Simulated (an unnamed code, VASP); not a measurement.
# PtSe2 in two plane-wave programs, part 2 of 2

One calculation is typed for both programs; each brings its own data sets. How far apart do they land? Of the first pair: The structure shown is the start of the unnamed-code relaxation below; VASP solves that cell, so the two are compared at the walk's first step.

VASP 6.6.1 and the unnamed code.

So far: The starting structure; the unnamed code: relaxation, r2SCAN with D3(BJ); VASP: single point, r2SCAN with D3(BJ), start cell, pair 1.

### Step 3. VASP: single point, r2SCAN with D3(BJ), start cell, pair 1 (continued)

Level of this step: r2SCAN with D3(BJ); plane waves and PAW (Se, Pt) (VASP).

Numbers of over 12 decimals in the logs are rounded to 6 here.

OUTCAR, selected parts (step 3):

```text
ion  position               nearest neighbor table
   1  0.333  0.667  0.000-   3 2.55   3 2.55   3 2.55
   2  0.667  0.333  0.512-   3 2.55   3 2.55   3 2.55
   3  0.000  0.000  0.256-   1 2.55   2 2.55   2 2.55   1 2.55   1 2.55   2 2.55

  LATTYP: Found a hexagonal cell.
 ALAT       =     3.8000000000
 C/A-ratio  =     1.3368421053

 Subroutine GETGRP returns: Found 12 space group operations
 (whereof  6 operations were pure point group operations)

The static configuration has the point symmetry C_3v.
 The point group associated with its full space group is D_3d.

 Found     50 irreducible k-points:

   k-points           NKPTS =     50   k-points in BZ     NKDIM =     50   number of bands    NBANDS=     17

   dimension x,y,z NGX =    28 NGY =   28 NGZ =   36
   dimension x,y,z NGXF=    56 NGYF=   56 NGZF=   72

   ENCUT  =  440.0 eV  32.34 Ry    5.69 a.u.   6.50  6.50  8.69*2*pi/ulx,y,z

   NELECT =      22.0000    total number of electrons

 k-points in reciprocal lattice and weights: Automatic mesh
   0.00000000  0.00000000  0.00000000       0.003
   0.12500000  0.00000000  0.00000000       0.016
   0.25000000  0.00000000  0.00000000       0.016
   0.37500000  0.00000000  0.00000000       0.016
   0.50000000  0.00000000  0.00000000       0.008
   0.12500000  0.12500000  0.00000000       0.016
   0.25000000  0.12500000  0.00000000       0.031
   0.37500000  0.12500000  0.00000000       0.031
   0.25000000  0.25000000  0.00000000       0.016
[...]
0.25000000  0.25000000  0.50000000       0.016
   0.37500000  0.25000000  0.50000000       0.016

 average (electrostatic) potential at core
       1 -57.7772       2 -57.7772       3 -74.6636

 E-fermi :   5.8217

 k-point     1 :       0.0000    0.0000    0.0000
  band No.  band energies     occupation
    ...
      6       1.7982      2.00000
      7       1.7982      2.00000
      8       3.0979      2.00000
      9       4.6025      2.00000
     10       4.6025      2.00000
     11       6.1688      0.00000
     12       7.0055      0.00000
     13       7.0055      0.00000
     14       9.7797      0.00000
     15      10.0379      0.00000
    ...

 k-point     2 :       0.1250    0.0000    0.0000
  band No.  band energies     occupation
    ...
      7       1.6860      2.00000
      8       2.7717      2.00000
      9       4.0715      2.00000
     10       4.4127      2.00000
     11       5.5127      2.00000
     12       7.1026      0.00000
     13       7.1069      0.00000
     14      10.7061      0.00000
     15      10.8880      0.00000
     16      12.9702      0.00000
    ...

 k-point     3 :       0.2500    0.0000    0.0000
  band No.  band energies     occupation
    ...
      7       1.5224      2.00000
      8       2.2699      2.00000
      9       3.5342      2.00000
     10       3.8241      2.00000
     11       4.3754      2.00000
     12       7.0882      0.00000
     13       7.4372      0.00000
     14      10.8699      0.00000
     15      12.2654      0.00000
     16      13.7976      0.00000
    ...

 Edisp (eV)   -0.64240

  Total      -2.10201    -2.10201    -1.18561     0.00000    -0.00000     0.00000
  in kB     -53.01304   -53.01306   -29.90137     0.00000    -0.00000     0.00000
  external pressure =      -45.31 kB  Pullay stress =        0.00 kB

  energy-cutoff  :      440.00
  volume of cell :       63.53
      direct lattice vectors                 reciprocal lattice vectors
     3.800000000  0.000000000  0.000000000     0.263157895  0.151934260  0.000000000
    -1.900000000  3.290897000  0.000000000     0.000000000  0.303868520  0.000000000
     0.000000000  0.000000000  5.080000000     0.000000000  0.000000000  0.196850394

 POSITION                                       TOTAL-FORCE (eV/Angst)
 -----------------------------------------------------------------------------------
      0.00000      2.19393      0.00000         0.000000      0.000000      0.446763
      1.90000      1.09697      2.60000        -0.000000     -0.000000     -0.446763
      0.00000      0.00000      1.30000         0.000000     -0.000000      0.000000
 -----------------------------------------------------------------------------------
    total drift:                               -0.000000     -0.000000      0.000011

  FREE ENERGIE OF THE ION-ELECTRON SYSTEM (eV)
  ---------------------------------------------------
  free  energy   TOTEN  =       -82.0727146139 eV

  energy  without entropy=      -82.0726068211  energy(sigma->0) =      -82.07266072

 total charge
# of ion       s       p       d       tot
------------------------------------------
    1        1.486   2.252   0.059   3.797
    2        1.486   2.252   0.059   3.797
    3        0.650   0.640   7.964   9.254
--------------------------------------------------
tot          3.621   5.145   8.083  16.848

[... 3 further parts left out ...]
```

The k-mesh is coarse for a metal.

The run ends at a pressure of -4.53 GPa, with forces up to 0.45 eV/Å.

### Step 4. Comparison

Known differences besides the potentials themselves: VASP keeps PBE cores, the unnamed code makes them for the functional; fixed occupations in the unnamed code, narrow Gaussian smearing in VASP; the data sets hold 50 valence electrons in the unnamed code (on its default PAW (the set named soft_2) files) and 22 in VASP; the cutoff is 500 eV in the unnamed code and 440 eV in VASP. Total energies have different zeros and are not compared.

Forces (eV/Å; atoms numbered as in POSCAR):

| atom | unnamed code x, y, z | VASP x, y, z |
| --- | --- | --- |
| Se1 | 0.000, 0.000, 0.470 | 0.000, 0.000, 0.447 |
| Se2 | 0.000, 0.000, -0.470 | 0.000, 0.000, -0.447 |
| Pt3 | 0.000, 0.000, 0.000 | 0.000, 0.000, 0.000 |

The forces differ by 11 meV/Å r.m.s., which is 5.1 % of the r.m.s. force of 0.211 eV/Å (both taken over all components).

### Step 5. The unnamed code: relaxation, r2SCAN with D3(BJ)

This run makes the geometry at which the two programs are then compared. The cell compared in this pair holds 63.02 Å³, against 63.53 Å³ for the pair before.

The structure compared here is the end of the unnamed-code relaxation.

This is the run of step 2 again, met here at its other cell.

### Step 6. VASP: single point, r2SCAN with D3(BJ), cell relaxed in part, pair 2

The same cell, functional and mesh now go to VASP, with its own data sets.

The input, INCAR:

```
SYSTEM = PtSe2
PREC = Accurate
ENCUT = 550
EDIFF = 1E-06
NELM = 120
ISMEAR = 0
SIGMA = 0.01
LREAL = .FALSE.
ALGO = Normal
METAGGA = R2SCAN
IVDW = 12
VDW_S6 = 1
VDW_S8 = 0.78981345
VDW_A1 = 0.49484001
VDW_A2 = 5.73083694
LASPH = .TRUE.
NBANDS = 17
LORBIT = 11
LWAVE = .FALSE.
LCHARG = .FALSE.
ISIF = 2
GGA_COMPAT = .FALSE.
LMIXTAU = .TRUE.
KPAR = 2
```

The input, POSCAR:

```
PtSe2
1.0
    3.8000000000      0.0000000000      0.0000000000
   -1.9000000000      3.2908965344      0.0000000000
    0.0000000000      0.0000000000      5.0396687608
Se Pt
2 1
Direct
    0.3333333333      0.6666666667      0.0061921975
    0.6666666667      0.3333333333      0.5056188261
    0.0000000000      0.0000000000      0.2559055118
```

The input, KPOINTS:

```
Automatic mesh
0
Gamma
8 8 6
0 0 0
```

The projector-augmented-wave data sets are Se and Pt (PBE family, release 64).

Command:

```sh
mpirun -np 2 vasp_std
```

Log:

```text
[banner, memory and clock lines left out]
running    2 mpi-ranks, on    1 nodes
[...]
[... a notice as in an earlier step ...]

 LDA part: xc-table for (None), standard interpolation
 POSCAR, INCAR and KPOINTS ok, starting setup
[...]
entering main loop
       N       E                     dE             d eps       ncg     rms          rms(c)
DAV:   1     0.426591440386E+02    0.42659E+02   -0.10817E+04  1700   0.123E+03
DAV:   2    -0.825682824089E+02   -0.12523E+03   -0.12234E+03  2144   0.223E+02
DAV:   3    -0.875731053844E+02   -0.50048E+01   -0.49490E+01  2032   0.460E+01
DAV:   4    -0.876098095184E+02   -0.36704E-01   -0.36691E-01  2169   0.426E+00
[...]
DAV:  14    -0.814441776112E+02   -0.42062E-04   -0.54557E-05  1817   0.565E-02    0.517E-03
DAV:  15    -0.814441894834E+02   -0.11872E-04   -0.55546E-06  1934   0.248E-02    0.243E-03
DAV:  16    -0.814441899836E+02   -0.50015E-06   -0.30085E-07  1085   0.514E-03
   1 F= -.82091734E+02 E0= -.82091707E+02  d E =-.554993E-04
```

From OUTCAR (step 6):

```text
 Edisp (eV)   -0.64754

  Total      -1.27690    -1.27690    -0.02436     0.00000    -0.00000     0.00000
  in kB     -32.46146   -32.46146    -0.61933     0.00000    -0.00000     0.00000
  external pressure =      -21.85 kB  Pullay stress =        0.00 kB

 POSITION                                       TOTAL-FORCE (eV/Angst)
 -----------------------------------------------------------------------------------
     -0.00000      2.19393      0.03121         0.000000     -0.000000     -0.023290
      1.90000      1.09697      2.54815        -0.000000      0.000000      0.023290
      0.00000      0.00000      1.28968         0.000000      0.000000     -0.000000
 -----------------------------------------------------------------------------------
    total drift:                                0.000000      0.000000      0.000002

  FREE ENERGIE OF THE ION-ELECTRON SYSTEM (eV)
  ---------------------------------------------------
  free  energy   TOTEN  =       -82.0917343468 eV

  energy  without entropy=      -82.0916788476  energy(sigma->0) =      -82.09170660

[... 1 part as in an earlier step ...]

[... 2 further parts left out ...]
[key lines of the parts left out:]
E-fermi :   6.0063
```

The run ends at a pressure of -2.18 GPa, with forces up to 0.023 eV/Å.

### Step 7. Differences

What differs besides the data sets and the points named for the pairs above, as far as they apply: the data sets hold 50 valence electrons in the unnamed code (on its default PAW (the set named soft_2) files) and 22 in VASP; the cutoff is 500 eV in the unnamed code and 550 eV in VASP; the unnamed code's pressure holds a Pulay correction, VASP's none. Total energies have different zeros and are not compared.

Compared:

| quantity | unnamed code | VASP | difference |
| --- | --- | --- | --- |
| pressure (GPa) | -2.23 | -2.18 | -0.05 |

The largest component of a force difference here is 23 meV/Å.

### Step 8. Outcome

| Item | Value |
| --- | --- |
| r.m.s. force difference (single point, r2SCAN with D3(BJ), start cell, pair 1) | 5.1 % of the r.m.s. force |
| difference in pressure (single point, r2SCAN with D3(BJ), cell relaxed in part, pair 2) | -0.048 GPa |
| r.m.s. force difference (single point, r2SCAN with D3(BJ), cell relaxed in part, pair 2) | 11 meV/Å |

In words: The r.m.s. force difference is 5.1 % of the r.m.s. force (single point, r2SCAN with D3(BJ), start cell, pair 1), beyond the 3 % picked in this series as the mark of a large difference. The data sets hold unlike numbers of valence electrons (50 in the unnamed code and 22 in VASP), so part of the differences may come from the potentials. Such differences can come from data sets, numerical settings and the points named under the comparisons, not from the functional's error against experiment.

[Lines on the potential files, build, host, timing and source positions are cut from VASP's logs without a mark.]

[Logs are printed without paths, hosts, clocks, repeated set-up lines and the standing remarks that a program may print on its own settings, such as how far it seeks lower states.]

[Hosts, paths, dates, database ids (printed as entryN), source tags and the programs' standing remarks are cut or masked in the printed files.]

[VASP runs that did not converge can be left out without a line of their own.]
